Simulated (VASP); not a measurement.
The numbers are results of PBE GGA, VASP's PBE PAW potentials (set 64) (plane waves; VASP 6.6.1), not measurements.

VASP ran on this input.

File POSCAR:
```
WSe2
1
    3.3225860000     0.0000000000     0.0000000000
   -1.6612930000     2.8774440000     0.0000000000
    0.0000000000     0.0000000000    13.7481800000
W Se
2 4
Direct
  0.6666670000   0.3333330000   0.7500000000
  0.3333330000   0.6666670000   0.2500000000
  0.3333330000   0.6666670000   0.8710000000
  0.6666670000   0.3333330000   0.1290000000
  0.6666670000   0.3333330000   0.3710000000
  0.3333330000   0.6666670000   0.6290000000
```

KPOINTS:
```
Automatic mesh
0
Gamma
6 6 2
0 0 0
```

### INCAR
```
SYSTEM=WSe2
PREC=Accurate; ENCUT=300; LREAL=.FALSE.
LASPH=.TRUE.
EDIFF=1E-6; NELM=100; ALGO=Normal
LMAXMIX=6
ISMEAR=0; SIGMA=0.01
GGA=PE
IBRION=2; NSW=50; ISIF=3
EDIFFG=-0.01
LWAVE=.FALSE.; LCHARG=.FALSE.
```

POTCAR, in this order: W_sv Se (PBE.64 set). Program: vasp_std.

What VASP printed:

OSZICAR:
```
...
DAV:   6    -0.432303857593E+02    0.45447E-05   -0.39215E-05   996   0.268E-02    0.652E-03
DAV:   7    -0.432303848220E+02    0.93722E-06   -0.80114E-06   875   0.155E-02
  10 F= -.43230385E+02 E0= -.43230385E+02  d E =-.186111E-02
       N       E                     dE             d eps       ncg     rms          rms(c)
DAV:   1    -0.432959622893E+02   -0.65577E-01   -0.32299E+00   882   0.113E+01    0.160E+00
DAV:   2    -0.432442442313E+02    0.51718E-01   -0.43506E-01  1016   0.404E+00    0.742E-01
DAV:   3    -0.432347633468E+02    0.94809E-02   -0.32916E-02   990   0.834E-01    0.371E-01
DAV:   4    -0.432314566665E+02    0.33067E-02   -0.10566E-02   973   0.521E-01    0.224E-01
DAV:   5    -0.432314038192E+02    0.52847E-04   -0.58237E-04  1198   0.129E-01    0.108E-01
DAV:   6    -0.432313876030E+02    0.16216E-04   -0.16530E-04  1108   0.554E-02    0.126E-02
DAV:   7    -0.432313840644E+02    0.35386E-05   -0.31890E-05   987   0.296E-02    0.547E-03
DAV:   8    -0.432313855819E+02   -0.15175E-05   -0.28433E-06   851   0.892E-03    0.231E-03
DAV:   9    -0.432313856443E+02   -0.62372E-07   -0.28104E-07   525   0.279E-03
  11 F= -.43231386E+02 E0= -.43231386E+02  d E =-.286193E-02
       N       E                     dE             d eps       ncg     rms          rms(c)
DAV:   1    -0.432323110986E+02   -0.92552E-03   -0.20678E-02   931   0.108E+00    0.214E-01
DAV:   2    -0.432317301706E+02    0.58093E-03   -0.41528E-03  1036   0.401E-01    0.732E-02
DAV:   3    -0.432316138692E+02    0.11630E-03   -0.49180E-04  1043   0.930E-02    0.298E-02
DAV:   4    -0.432315843286E+02    0.29541E-04   -0.97977E-05   931   0.581E-02    0.243E-02
DAV:   5    -0.432315818279E+02    0.25007E-05   -0.10593E-05  1031   0.175E-02    0.126E-02
DAV:   6    -0.432315795311E+02    0.22968E-05   -0.70642E-06   905   0.126E-02    0.294E-03
DAV:   7    -0.432315795034E+02    0.27644E-07   -0.95009E-07   476   0.689E-03
  12 F= -.43231580E+02 E0= -.43231580E+02  d E =-.193859E-03
       N       E                     dE             d eps       ncg     rms          rms(c)
DAV:   1    -0.432384098440E+02   -0.68303E-02   -0.18577E-01   917   0.324E+00    0.640E-01
DAV:   2    -0.432331744402E+02    0.52354E-02   -0.37780E-02  1021   0.121E+00    0.219E-01
DAV:   3    -0.432321323788E+02    0.10421E-02   -0.44846E-03  1035   0.281E-01    0.893E-02
DAV:   4    -0.432318811566E+02    0.25122E-03   -0.87894E-04   938   0.173E-01    0.720E-02
DAV:   5    -0.432318688267E+02    0.12330E-04   -0.99631E-05  1122   0.534E-02    0.386E-02
DAV:   6    -0.432318549612E+02    0.13865E-04   -0.60804E-05   964   0.324E-02    0.847E-03
DAV:   7    -0.432318545390E+02    0.42222E-06   -0.78543E-06   980   0.177E-02
  13 F= -.43231855E+02 E0= -.43231855E+02  d E =-.468895E-03
       N       E                     dE             d eps       ncg     rms          rms(c)
DAV:   1    -0.432318758187E+02   -0.20857E-04   -0.55009E-04   924   0.177E-01    0.328E-02
DAV:   2    -0.432318613607E+02    0.14458E-04   -0.10785E-04  1035   0.640E-02    0.118E-02
DAV:   3    -0.432318582146E+02    0.31461E-05   -0.11963E-05   922   0.146E-02    0.485E-03
DAV:   4    -0.432318571145E+02    0.11001E-05   -0.23800E-06   618   0.922E-03    0.398E-03
DAV:   5    -0.432318567613E+02    0.35321E-06   -0.44142E-07   455   0.399E-03
  14 F= -.43231857E+02 E0= -.43231857E+02  d E =-.471117E-03
       N       E                     dE             d eps       ncg     rms          rms(c)
DAV:   1    -0.432319326819E+02   -0.75567E-04   -0.21366E-03   931   0.348E-01    0.686E-02
DAV:   2    -0.432318734596E+02    0.59222E-04   -0.42733E-04  1051   0.128E-01    0.234E-02
DAV:   3    -0.432318610778E+02    0.12382E-04   -0.51064E-05   931   0.298E-02    0.954E-03
DAV:   4    -0.432318575292E+02    0.35486E-05   -0.10356E-05   966   0.191E-02    0.782E-03
DAV:   5    -0.432318568584E+02    0.67076E-06   -0.86717E-07   511   0.563E-03
  15 F= -.43231857E+02 E0= -.43231857E+02  d E =-.471214E-03
       N       E                     dE             d eps       ncg     rms          rms(c)
DAV:   1    -0.432319461369E+02   -0.88608E-04   -0.28088E-03   945   0.356E-01    0.593E-02
DAV:   2    -0.432318935534E+02    0.52583E-04   -0.39290E-04  1051   0.124E-01    0.216E-02
DAV:   3    -0.432318833499E+02    0.10204E-04   -0.39089E-05   958   0.263E-02    0.104E-02
DAV:   4    -0.432318803753E+02    0.29745E-05   -0.84023E-06   868   0.169E-02    0.945E-03
DAV:   5    -0.432318796438E+02    0.73152E-06   -0.74290E-07   476   0.597E-03
  16 F= -.43231880E+02 E0= -.43231880E+02  d E =-.227854E-04
       N       E                     dE             d eps       ncg     rms          rms(c)
DAV:   1    -0.432325301604E+02   -0.64979E-03   -0.25341E-02   931   0.107E+00    0.177E-01
DAV:   2    -0.432320476589E+02    0.48250E-03   -0.35902E-03  1051   0.375E-01    0.650E-02
DAV:   3    -0.432319567143E+02    0.90945E-04   -0.35632E-04  1049   0.793E-02    0.316E-02
DAV:   4    -0.432319333914E+02    0.23323E-04   -0.76383E-05   966   0.506E-02    0.285E-02
DAV:   5    -0.432319305660E+02    0.28254E-05   -0.67426E-06   983   0.151E-02    0.112E-02
DAV:   6    -0.432319283859E+02    0.21801E-05   -0.59490E-06   864   0.115E-02    0.261E-03
DAV:   7    -0.432319284286E+02   -0.42691E-07   -0.50275E-07   455   0.479E-03
  17 F= -.43231928E+02 E0= -.43231928E+02  d E =-.715702E-04
       N       E                     dE             d eps       ncg     rms          rms(c)
DAV:   1    -0.432343367353E+02   -0.24083E-02   -0.10154E-01   931   0.214E+00    0.353E-01
DAV:   2    -0.432324060403E+02    0.19307E-02   -0.14370E-02  1029   0.751E-01    0.130E-01
DAV:   3    -0.432320447607E+02    0.36128E-03   -0.14174E-03  1049   0.158E-01    0.636E-02
DAV:   4    -0.432319549101E+02    0.89851E-04   -0.30175E-04   959   0.100E-01    0.571E-02
DAV:   5    -0.432319471072E+02    0.78029E-05   -0.28257E-05  1142   0.305E-02    0.226E-02
DAV:   6    -0.432319405056E+02    0.66016E-05   -0.23987E-05   996   0.202E-02    0.542E-03
DAV:   7    -0.432319404622E+02    0.43358E-07   -0.25126E-06   714   0.103E-02
  18 F= -.43231940E+02 E0= -.43231940E+02  d E =-.836038E-04
       N       E                     dE             d eps       ncg     rms          rms(c)
DAV:   1    -0.432324622589E+02   -0.52175E-03   -0.21575E-02   945   0.983E-01    0.163E-01
DAV:   2    -0.432320425003E+02    0.41976E-03   -0.30823E-03  1051   0.347E-01    0.600E-02
DAV:   3    -0.432319654435E+02    0.77057E-04   -0.30740E-04  1049   0.731E-02    0.290E-02
DAV:   4    -0.432319486547E+02    0.16789E-04   -0.66088E-05   952   0.472E-02    0.264E-02
DAV:   5    -0.432319495450E+02   -0.89028E-06   -0.56390E-06   962   0.138E-02
  19 F= -.43231950E+02 E0= -.43231950E+02  d E =-.926866E-04
       N       E                     dE             d eps       ncg     rms          rms(c)
DAV:   1    -0.432319867923E+02   -0.38138E-04   -0.85698E-03   868   0.470E-01    0.864E-02
DAV:   2    -0.432319836607E+02    0.31316E-05   -0.42789E-04   959   0.958E-02    0.332E-02
DAV:   3    -0.432319781278E+02    0.55330E-05   -0.16721E-05  1009   0.227E-02    0.143E-02
DAV:   4    -0.432319791634E+02   -0.10356E-05   -0.63692E-06   881   0.139E-02    0.348E-03
DAV:   5    -0.432319789221E+02    0.24126E-06   -0.59342E-07   483   0.535E-03
  20 F= -.43231979E+02 E0= -.43231979E+02  d E =-.293771E-04
       N       E                     dE             d eps       ncg     rms          rms(c)
DAV:   1    -0.432319814949E+02   -0.23316E-05   -0.28366E-04   882   0.852E-02    0.149E-02
DAV:   2    -0.432319814153E+02    0.79590E-07   -0.14481E-05   826   0.179E-02    0.558E-03
DAV:   3    -0.432319809840E+02    0.43130E-06   -0.55173E-07   455   0.461E-03
  21 F= -.43231981E+02 E0= -.43231981E+02  d E =-.314390E-04
```

OUTCAR:
```
------------------------ aborting loop because EDIFF is reached ----------------------------------------
  FORCE on cell =-STRESS in cart. coord.  units (eV):
  Direction    XX          YY          ZZ          XY          YZ          ZX
  --------------------------------------------------------------------------------------
  Total       -0.0191625     -0.0191625      0.0564855      0.0000000      0.0000000      0.0000000
  in kB       -0.2266246     -0.2266246      0.6680234      0.0000000      0.0000000      0.0000000
  external PRESSURE =       0.0715914 kB  Pullay stress =       0.0000000 kB
  volume of cell :      135.47
      direct lattice vectors                 reciprocal lattice vectors
     3.320799793  0.000000000  0.000000000     0.301132276  0.173858794 -0.000000000
    -1.660399896  2.875897099 -0.000000000     0.000000000  0.347717587 -0.000000000
    -0.000000000  0.000000000 14.185353477    -0.000000000  0.000000000  0.070495247
 POSITION                                       TOTAL-FORCE (eV/Angst)
 -----------------------------------------------------------------------------------
      1.66040      0.95863     10.63902         0.000000     -0.000000      0.000000
     -0.00000      1.91727      3.54634        -0.000000      0.000000      0.000000
     -0.00000      1.91727     12.31922        -0.000000      0.000000      0.005028
      1.66040      0.95863      1.86613         0.000000     -0.000000     -0.005028
      1.66040      0.95863      5.22654         0.000000     -0.000000      0.005028
     -0.00000      1.91727      8.95881        -0.000000      0.000000     -0.005028
 -----------------------------------------------------------------------------------
    total drift:                               -0.000954      0.000551     -0.000033
  FREE ENERGIE OF THE ION-ELECTRON SYSTEM (eV)
  ---------------------------------------------------
  free  energy   TOTEN  =       -43.2319809840 eV

  energy  without entropy=      -43.2319809840  energy(sigma->0) =      -43.23198098

 reached required accuracy - stopping structural energy minimisation
```
(Selected blocks of OUTCAR.)

CONTCAR:
```
WSe2
   1.00000000000000
     3.3207997928367874    0.0000000000000000    0.0000000000000000
    -1.6603998964183937    2.8758970990088741   -0.0000000000000000
    -0.0000000000000000    0.0000000000000000   14.1853534765931517
  W               Se
     2     4
Direct
     0.6666669999999968    0.3333330000000032    0.7500000000000000
     0.3333330000000032    0.6666669999999968    0.2500000000000000
     0.3333330000000032    0.6666669999999968    0.8684465004089121
     0.6666669999999968    0.3333330000000032    0.1315534995910879
     0.6666669999999968    0.3333330000000032    0.3684465004089121
     0.3333330000000032    0.6666669999999968    0.6315534995910879
```

At this cut-off the stress carries a Pulay error, which pulls relaxed volumes low. Energy and stress use the plane-wave basis of the starting cell.

The structure comes from a computed database's WSe2 entry; how it stands against other phases isn't given here. This run relaxes it. The crystal is layered, and plain PBE lacks the dispersion forces that hold the layers together, so the relaxed c (14.19 Å) and volume are too large. Symmetry was kept, so distortions that lower it aren't found. The run is one of a series of settings (EDIFFG = -0.01, IBRION = 2, ISIF = 3, NSW = 50 against the base run), some of them coarse on purpose.
